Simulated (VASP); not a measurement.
**A VASP 6.6.1 single-point calculation on TePb**

INCAR

```
SIGMA = 0.02
PREC = Accurate
ISMEAR = -1
LCHARG = .FALSE.
ISIF = 2
LREAL = .FALSE.
ENCUT = 520
NBANDS = 17
LASPH = .TRUE.
GGA = PE
NELM = 55
LWAVE = .FALSE.
NSW = 0
IBRION = -1
EDIFF = 1E-7
```

KPOINTS

```
KPOINTS created by Atomic Simulation Environment
0
Gamma
4 4 4
0 0 0
```

POSCAR

```
Pb Te
 1.0000000000000000
     0.0000000000000000    6.3605799999999997    6.1518400000000000
     6.3605799999999997    0.0000000000000000    6.1518400000000000
     6.3605799999999997    6.3605799999999997    0.0000000000000000
 Pb  Te
   1   1
Cartesian
  0.0000000000000000  0.0000000000000000  0.0000000000000000
  6.3605799999999988  6.3605799999999988  6.1518400000000009
```

The recommended PBE PAW datasets give the neutral cell 20 valence electrons.

Command

```
mpirun -np 1 vasp_std
```

OSZICAR

```
N       E                     dE             d eps       ncg     rms          rms(c)
DAV:   1     0.147918792112E+03    0.14792E+03   -0.60244E+03   458   0.756E+02
DAV:   2     0.113517154060E+02   -0.13657E+03   -0.13420E+03   550   0.226E+02
DAV:   3    -0.428519149677E+01   -0.15637E+02   -0.15612E+02   466   0.874E+01
DAV:   4    -0.495140687469E+01   -0.66622E+00   -0.66613E+00   580   0.286E+01
DAV:   5    -0.497530278372E+01   -0.23896E-01   -0.23896E-01   613   0.444E+00    0.481E+00
DAV:   6    -0.290429293479E+01    0.20710E+01   -0.22106E+01   445   0.617E+00    0.108E+01
DAV:   7    -0.328577910130E+01   -0.38149E+00   -0.60736E+01   461   0.539E+00    0.437E+00
DAV:   8    -0.312638035979E+01    0.15940E+00   -0.84962E-02   449   0.106E+00    0.417E+00
DAV:   9    -0.270010264399E+01    0.42628E+00   -0.24133E-02   518   0.504E-01    0.401E+00
DAV:  10    -0.381058277381E+01   -0.11105E+01   -0.11780E-01   455   0.949E-01    0.431E+00
...
DAV:  15    -0.159507125194E+01    0.59715E+00   -0.12110E-01   443   0.639E-01    0.348E+00
DAV:  16    -0.137848352288E+01    0.21659E+00   -0.52238E-02   518   0.315E-01    0.311E+00
DAV:  17    -0.129848714961E+01    0.79996E-01   -0.29159E+00   471   0.774E-01    0.584E+00
DAV:  18    -0.272240581037E+01   -0.14239E+01   -0.29036E+01   519   0.320E+00    0.405E+00
DAV:  19    -0.115861405251E+01    0.15638E+01   -0.20978E+00   451   0.185E+00    0.219E+00
DAV:  20    -0.136779148253E+01   -0.20918E+00   -0.25616E+00   474   0.950E-01    0.309E+00
DAV:  21    -0.113942773390E+01    0.22836E+00   -0.77196E-01   508   0.499E-01    0.882E-01
DAV:  22    -0.139783643601E+01   -0.25841E+00   -0.17948E+00   480   0.878E-01    0.314E+00
DAV:  23    -0.117962236727E+01    0.21821E+00   -0.20368E-01   455   0.397E-01    0.190E+00
   1 F= -.11796224E+01 E0= -.11774397E+01  d E =-.436528E-02
```

Standard output (part)

```
POSCAR found type information on POSCAR PbTe
 POSCAR found :  2 types and       2 ions
 LDA part: xc-table for (Slater+PW92), standard interpolation
 POSCAR, INCAR and KPOINTS ok, starting setup
 WAVECAR not read
 entering main loop
 hard stop encountered!  aborting job ...
|     The electronic self-consistency was not achieved in the given           |
|     number of steps (NELM). The forces and other quantities evaluated       |
|     might not be reliable so examine the results carefully. If you find     |
|     spurious results, we suggest increasing NELM, if you were close to      |
|     convergence or switching to a different ALGO or adjusting the           |
|     density mixing parameters otherwise.                                    |
 soft stop encountered!  aborting job ...
 deleting file STOPCAR
```

It was cut off at its time limit.

The fault: cell typed in bohr.

The run took about 5.2 min on one core of a shared host (Intel Xeon Platinum 8488C) and held 0.74 GiB at most.
